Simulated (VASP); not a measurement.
Computed with PBEsol GGA, VASP's PBE PAW potentials (set 64) (plane waves; VASP).

A VASP calculation is set up with these files.

File KPOINTS:
```
k-points along high-symmetry lines
10
Line-mode
Reciprocal
  0.000000   0.000000   0.000000 ! GAMMA
  0.500000   0.000000   0.000000 ! M

  0.500000   0.000000   0.000000 ! M
  0.333333   0.333333   0.000000 ! K

  0.333333   0.333333   0.000000 ! K
  0.000000   0.000000   0.000000 ! GAMMA

  0.000000   0.000000   0.000000 ! GAMMA
  0.000000   0.000000   0.500000 ! A

  0.000000   0.000000   0.500000 ! A
  0.500000   0.000000   0.500000 ! L

  0.500000   0.000000   0.500000 ! L
  0.333333   0.333333   0.500000 ! H

  0.333333   0.333333   0.500000 ! H
  0.000000   0.000000   0.500000 ! A

  0.500000   0.000000   0.500000 ! L
  0.500000   0.000000   0.000000 ! M

  0.333333   0.333333   0.500000 ! H
  0.333333   0.333333   0.000000 ! K
```

File POSCAR:
```
Mn3Sn
10.7165880
  0.4999999790  -0.0000000014   0.0000000000
 -0.2499999452   0.4330126909   0.0000000000
  0.0000000000   0.0000000000   0.3958160613
Mn Sn
6 2
Cart
  0.2500000204   0.3019249548   0.0989540153
 -0.1364746453   0.3674688233   0.2968620459
  0.1135253134   0.0655438671   0.0989540153
  0.0000000134   0.1310877347   0.2968620459
  0.3864746791   0.0655438663   0.0989540153
  0.1364747204   0.3674688225   0.2968620459
 -0.0000002205   0.2886752712   0.0989540153
  0.2500002543   0.1443374184   0.2968620459
```

**INCAR**
```
MAGMOM = 6*1.7 2*-0.1
LWAVE = .False.
LCHARG = .False.
LMAXMIX = 4   ! l cut-off of mixed one-centre charges
ISMEAR = 0   ! Gaussian
ICHARG = 11
ALGO = Normal   ! blocked Davidson
ISPIN = 2   ! spin-polarised
NELM = 100
SYSTEM = Mn3Sn
EDIFF = 1E-7   ! SCF stop (eV)
SIGMA = 0.05
LORBIT = 11   ! lm-projected
PREC = Accurate
ENCUT = 400
LREAL = .False.   ! projection in real space or not
LASPH = .True.
GGA = PS   ! PBEsol
```

POTCAR, in this order: Mn_pv Sn_d (PBE.64 set). Program: vasp_std. Read from the step before: CHGCAR.

Output

### OSZICAR
```
       N       E                     dE             d eps       ncg     rms          rms(c)
DAV:   1     0.128915216979E+04    0.12892E+04   -0.48640E+04 25408   0.214E+03
DAV:   2     0.981540953249E+02   -0.11910E+04   -0.11562E+04 24480   0.632E+02
DAV:   3    -0.566780052390E+02   -0.15483E+03   -0.14094E+03 24792   0.210E+02
DAV:   4    -0.652451774393E+02   -0.85672E+01   -0.83548E+01 27316   0.530E+01
DAV:   5    -0.654884606800E+02   -0.24328E+00   -0.24291E+00 29252   0.968E+00
DAV:   6    -0.654967627602E+02   -0.83021E-02   -0.83012E-02 32260   0.154E+00
DAV:   7    -0.654970762957E+02   -0.31354E-03   -0.31353E-03 32256   0.250E-01
DAV:   8    -0.654970827202E+02   -0.64245E-05   -0.64257E-05 33108   0.351E-02
DAV:   9    -0.654970828821E+02   -0.16198E-06   -0.16132E-06 24220   0.496E-03
DAV:  10    -0.654970828870E+02   -0.48440E-08   -0.38695E-08 14780   0.109E-03
   1 F= -.65497083E+02 E0= -.65492638E+02  d E =-.888939E-02  mag=    10.0386
```

OUTCAR:
```



 magnetization (x)

# of ion       s       p       d       tot
------------------------------------------
    1       -0.002   0.000   1.660   1.658
    2       -0.002   0.000   1.660   1.658
    3       -0.002   0.000   1.660   1.658
    4       -0.002   0.000   1.660   1.658
    5       -0.002   0.000   1.660   1.658
    6       -0.002   0.000   1.660   1.658
    7       -0.025  -0.102   0.032  -0.096
    8       -0.025  -0.102   0.032  -0.096
--------------------------------------------------
tot         -0.062  -0.203  10.022   9.756
```
(Selected blocks of OUTCAR.)

File OUTCAR:
```
 val. band max:       10.6579103218   @ k =   0.5000   0.0000   0.0556

 cond. band min:      10.6629120012   @ k =   0.3333   0.3333   0.5000



 spin component 1

 k-point     1 :       0.0000    0.0000    0.0000
  band No.  band energies     occupation
      1     -37.7972      1.00000
      2     -37.7566      1.00000
      3     -37.7356      1.00000
      4     -37.7356      1.00000
      5     -37.7077      1.00000
      6     -37.6984      1.00000
      7     -37.6984      1.00000
      8     -37.6095      1.00000
      9     -37.6076      1.00000
     10     -37.6075      1.00000
     11     -37.4867      1.00000
     12     -37.4111      1.00000
     13     -37.4111      1.00000
     14     -37.4060      1.00000
     15     -37.4060      1.00000
     16     -37.4010      1.00000
     17     -37.4010      1.00000
     18     -37.3425      1.00000
     19     -10.2339      1.00000
     20     -10.2315      1.00000
     21     -10.2315      1.00000
     22     -10.2203      1.00000
     23     -10.2203      1.00000
     24     -10.2160      1.00000
     25     -10.2160      1.00000
     26     -10.1987      1.00000
     27     -10.1593      1.00000
     28     -10.1593      1.00000
     29      -0.3323      1.00000
     30       2.9940      1.00000
     31       6.2904      1.00000
     32       6.6032      1.00000
     33       6.6032      1.00000
     34       6.8302      1.00000
     35       6.8303      1.00000
     36       6.8310      1.00000
     37       7.3337      1.00000
     38       7.6249      1.00000
     39       7.6249      1.00000
     40       8.1871      1.00000
     41       8.1872      1.00000
     42       8.4683      1.00000
     43       8.5664      1.00000
     44       8.7702      1.00000
     45       9.0436      1.00000
     46       9.1836      1.00000
     47       9.1836      1.00000
     48       9.3023      1.00000
     49       9.3023      1.00000
     50      10.0284      1.00000
...
```

The density is held fixed in this step, so its total energy and stress have no physical meaning. Unless said otherwise, spin-orbit coupling is left out, though it shifts the bands of the heavy elements here.

The structure was generated: Mn3Sn was put into the D019 type (P6_3/mmc), in which it is known. All Mn moments were set parallel (ferromagnetic), whereas real Mn3Sn is a non-collinear triangular antiferromagnet, so these bands, moments and the relaxed cell, which is clearly too small, are not those of its ground state. The run is metallic: the band edges printed above don't mark a gap. It was relaxed first, which changed the volume by -8 % from that of the generated starting cell, not from a measured one.
